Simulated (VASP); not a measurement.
A convergence study with VASP on Li2Se (antifluorite): a few settings are varied, all else stays as given below, so the limit is that of these other settings. The cell's lengths are 1 % over those of the tabulated start and one atom is moved, so it is off equilibrium.

```
Li2Se
1.0
    0.00000     3.03000     3.03000
    3.03000     0.00000     3.03000
    3.03000     3.03000     0.00000
Li Se
2 1
Cartesian
  1.51500   1.51500   1.51500
  4.54500   4.54500   4.54500
  0.06060   0.00000   0.00000
```

Calculation: PBE GGA, VASP's PBE PAW potentials (set 64) (plane waves; VASP). The last row used: LREAL = Auto, 700 eV cut-off, 5×5×5 Γ-centred mesh, Gaussian smearing of 0.050 eV, potentials Li_sv Se.

Gaps are read on the run's mesh, which can miss a band edge.

| setting | E (eV/atom) | pressure (GPa) | largest force (eV/Å) | gap on the mesh (eV) | plane waves |
|---|---|---|---|---|---|
| ENCUT = 400, LREAL = .FALSE., PREC = Normal | -3.7271 | -2.54 | 0.181 | 3.222 | 1031 |
| ENCUT = 500, LREAL = .FALSE., PREC = Normal | -3.7077 | -0.87 | 0.176 | 3.236 | 1422 |
| ENCUT = 600, LREAL = .FALSE., PREC = Normal | -3.7073 | -0.86 | 0.176 | 3.237 | 1875 |
| ENCUT = 700, LREAL = .FALSE., PREC = Normal | -3.7069 | -0.89 | 0.176 | 3.238 | 2352 |
| ENCUT = 500, LREAL = .FALSE., PREC = Accurate | -3.7077 | -0.87 | 0.176 | 3.236 | 1422 |
| ENCUT = 600, LREAL = .FALSE., PREC = Accurate | -3.7072 | -0.86 | 0.176 | 3.237 | 1875 |
| ENCUT = 400, LREAL = Auto, PREC = Normal | -3.7267 | -2.51 | 0.188 | 3.222 | 1031 |
| ENCUT = 500, LREAL = Auto, PREC = Normal | -3.7077 | -0.84 | 0.161 | 3.236 | 1422 |
| ENCUT = 600, LREAL = Auto, PREC = Normal | -3.7066 | -1.01 | 0.176 | 3.236 | 1875 |
| ENCUT = 700, LREAL = Auto, PREC = Normal | -3.7058 | -0.73 | 0.191 | 3.237 | 2352 |
| ENCUT = 400, LREAL = Auto, PREC = Accurate | -3.7268 | -2.49 | 0.171 | 3.222 | 1031 |
| ENCUT = 500, LREAL = Auto, PREC = Accurate | -3.7073 | -0.88 | 0.179 | 3.236 | 1422 |
| ENCUT = 600, LREAL = Auto, PREC = Accurate | -3.7079 | -0.84 | 0.175 | 3.237 | 1875 |
| ENCUT = 700, LREAL = Auto, PREC = Accurate | -3.7073 | -0.97 | 0.177 | 3.238 | 2352 |

Left out are rungs that failed or repeat a setting and relaxations that didn't move; long series are thinned to 24 rows.

The compound is Li2Se in the antifluorite structure. The cell was not relaxed at this level, it is distorted from the ideal structure.
